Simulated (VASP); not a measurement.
Method: PBE GGA, VASP's PBE PAW potentials (set 64) (plane waves; VASP).

A VASP calculation is set up with these files.

### KPOINTS
```
k-points along high-symmetry lines
15
Line-mode
Reciprocal
  0.000000   0.000000   0.000000 ! GAMMA
  0.000000   0.500000   0.000000 ! X

  0.000000   0.500000   0.000000 ! X
  0.500000   0.500000   0.000000 ! M

  0.500000   0.500000   0.000000 ! M
  0.000000   0.000000   0.000000 ! GAMMA

  0.000000   0.000000   0.000000 ! GAMMA
  0.500000   0.500000   0.500000 ! R

  0.500000   0.500000   0.500000 ! R
  0.000000   0.500000   0.000000 ! X

  0.500000   0.500000   0.500000 ! R
  0.500000   0.500000   0.000000 ! M
```

**INCAR**
```
# general
SYSTEM =Hg3ZnTe4
PREC   =Accurate
ENCUT  =400
LREAL  =.FALSE.
LASPH  =.TRUE.
ICHARG =11

# electronic loop
EDIFF  =1E-6
NELM   =100
ALGO   =Normal
LMAXMIX=6

# smearing
ISMEAR =0
SIGMA  =0.05

# functional
GGA    =PE

# output
LWAVE  =.FALSE.
LCHARG =.FALSE.
```

**POSCAR**
```
Hg3ZnTe4
6.5316030
  1.0000000042   0.0000000000   0.0000000000
  0.0000000000   1.0000000042   0.0000000000
  0.0000000000   0.0000000000   1.0000000042
Zn Te Hg
1 4 3
Cartesian
  1.0000000042   0.0000000000   1.0000000042
  0.2390619069   0.2390619069   0.2390619069
  0.7609380973   0.7609380973   0.2390619069
  0.7609380973   0.2390619069   0.7609380973
  0.2390619069   0.7609380973   0.7609380973
  0.5000000021   0.5000000021   1.0000000042
  0.5000000021   0.0000000000   0.5000000021
  1.0000000042   0.5000000021   0.5000000021
```

POTCAR, in this order: Zn Te Hg (PBE.64 set). Program: vasp_std. Read from the step before: CHGCAR.

Output of the run:

OUTCAR:
```
 ion  position               nearest neighbor table
   1  0.000  0.000  0.000-   2 2.70   3 2.70   4 2.70   5 2.70
   2  0.239  0.239  0.239-   1 2.70   6 2.87   7 2.87   8 2.87
   3  0.761  0.761  0.239-   1 2.70   6 2.87   7 2.87   8 2.87
   4  0.761  0.239  0.761-   1 2.70   6 2.87   7 2.87   8 2.87
   5  0.239  0.761  0.761-   1 2.70   6 2.87   7 2.87   8 2.87
   6  0.500  0.500  0.000-   2 2.87   3 2.87   4 2.87   5 2.87
   7  0.500  0.000  0.500-   2 2.87   3 2.87   4 2.87   5 2.87
   8  0.000  0.500  0.500-   2 2.87   3 2.87   4 2.87   5 2.87
  LATTYP: Found a simple cubic cell.
 ALAT       =     6.5316030273
 Subroutine PRICEL returns:
 Original cell was already a primitive cell.
 Subroutine GETGRP returns: Found 24 space group operations
The static configuration has the point symmetry T_d .
The dynamic configuration has the point symmetry T_d .
 Subroutine INISYM returns: Found 24 space group operations
   k-points           NKPTS =     90   k-points in BZ     NKDIM =     90   number of bands    NBANDS=     43
   number of dos      NEDOS =    301   number of ions     NIONS =      8
   total plane-waves  NPLWV = 110592
   dimension x,y,z NGX =    48 NGY =   48 NGZ =   48
   dimension x,y,z NGXF=    96 NGYF=   96 NGZF=   96
   ions per type =               1   4   3
   PREC   = accura    normal or accurate (medium, high low for compatibility)
   ISTART =      0    job   : 0-new  1-cont  2-samecut
   ICHARG =     11    charge: 1-file 2-atom 10-const
   ISPIN  =      1    spin polarized calculation?
   LNONCOLLINEAR =      F non collinear calculations
   LSORBIT =      F    spin-orbit coupling
   INIWAV =      1    electr: 0-lowe 1-rand  2-diag
   ENCUT  =  400.0 eV  29.40 Ry    5.42 a.u.  10.65 10.65 10.65*2*pi/ulx,y,z
   NELM   =    100;   NELMIN=  2; NELMDL= -5     # of ELM steps
   EDIFF  = 0.1E-05   stopping-criterion for ELM
   LREAL  =      F    real-space projection
   NLSPLINE    = F    spline interpolate recip. space projectors
   LMAXMIX     =    6 max onsite mixed and CHGCAR
   VOSKOWN=      0    Vosko Wilk Nusair interpolation
   EDIFFG = 0.1E-04   stopping-criterion for IOM
   NSW    =      0    number of steps for IOM
   NBLOCK =      1;   KBLOCK =      1    inner block; outer block
...
```

File OSZICAR:
```
       N       E                     dE             d eps       ncg     rms          rms(c)
DAV:   1     0.450607003661E+03    0.45061E+03   -0.27308E+04  7740   0.124E+03
DAV:   2     0.180836336513E+02   -0.43252E+03   -0.42196E+03  8583   0.314E+02
DAV:   3    -0.143457580525E+02   -0.32429E+02   -0.32109E+02  9035   0.913E+01
DAV:   4    -0.150012627097E+02   -0.65550E+00   -0.65329E+00  8983   0.127E+01
DAV:   5    -0.150143242574E+02   -0.13062E-01   -0.13060E-01  9423   0.165E+00
DAV:   6    -0.150145382812E+02   -0.21402E-03   -0.21402E-03  9036   0.215E-01
DAV:   7    -0.150145450457E+02   -0.67645E-05   -0.67647E-05  9703   0.346E-02
DAV:   8    -0.150145451947E+02   -0.14900E-06   -0.14897E-06  6224   0.543E-03
   1 F= -.15014545E+02 E0= -.15012702E+02  d E =-.368591E-02
```

**OUTCAR**
```
 val. band max:        2.3694628986   @ k =   0.0000   0.0000   0.0000

 cond. band min:       2.4539809947   @ k =   0.0000   0.0357   0.0000



 k-point     1 :       0.0000    0.0000    0.0000
  band No.  band energies     occupation
      1      -9.0584      2.00000
      2      -8.3142      2.00000
      3      -8.3142      2.00000
      4      -8.3142      2.00000
      5      -4.4957      2.00000
      6      -4.4957      2.00000
      7      -4.4957      2.00000
      8      -4.4046      2.00000
      9      -4.4046      2.00000
     10      -4.3265      2.00000
     11      -4.3265      2.00000
     12      -4.3265      2.00000
     13      -4.2617      2.00000
     14      -4.1824      2.00000
     15      -4.1824      2.00000
     16      -4.1628      2.00000
     17      -4.1628      2.00000
     18      -4.1628      2.00000
     19      -4.0116      2.00000
     20      -4.0116      2.00000
     21      -3.9837      2.00000
     22      -3.7831      2.00000
     23      -3.7831      2.00000
     24      -3.7831      2.00000
     25      -2.5498      2.00000
     26      -2.5498      2.00000
     27      -2.5220      2.00000
     28       0.3610      2.00000
     29       0.3610      2.00000
     30       0.3610      2.00000
     31       0.5066      2.00000
     32       0.5066      2.00000
     33       0.5066      2.00000
     34       1.9161      2.00000
     35       2.3695      1.58041
     36       2.3695      1.58041
     37       2.3695      1.58041
     38       4.0451      0.00000
     39       4.0451      0.00000
     40       5.0809      0.00000
     41       5.0809      0.00000
     42       5.0809      0.00000
     43       5.1346      0.00000

 k-point     2 :       0.0000    0.0357    0.0000
  band No.  band energies     occupation
      1      -9.0564      2.00000
      2      -8.3168      2.00000
      3      -8.3142      2.00000
      4      -8.3142      2.00000
      5      -4.4955      2.00000
      6      -4.4952      2.00000
...
```

The density is held fixed in this step, so its total energy and stress have no physical meaning. Unless said otherwise, spin-orbit coupling is left out, though it shifts the bands of the heavy elements here.

The band edges printed in OUTCAR don't mark a real gap. The 72 electrons fill 36 bands, and bands 36 and 37 touch at Γ (both at 2.3695 eV), so the gap is zero at this level. The printed edges differ only because VASP sorts the partly filled states by occupation.

The structure was generated: Hg3ZnTe4 was put into an ordered model structure (P-43m), which need not be its known phase. It was relaxed first, which changed the volume by +8 %.
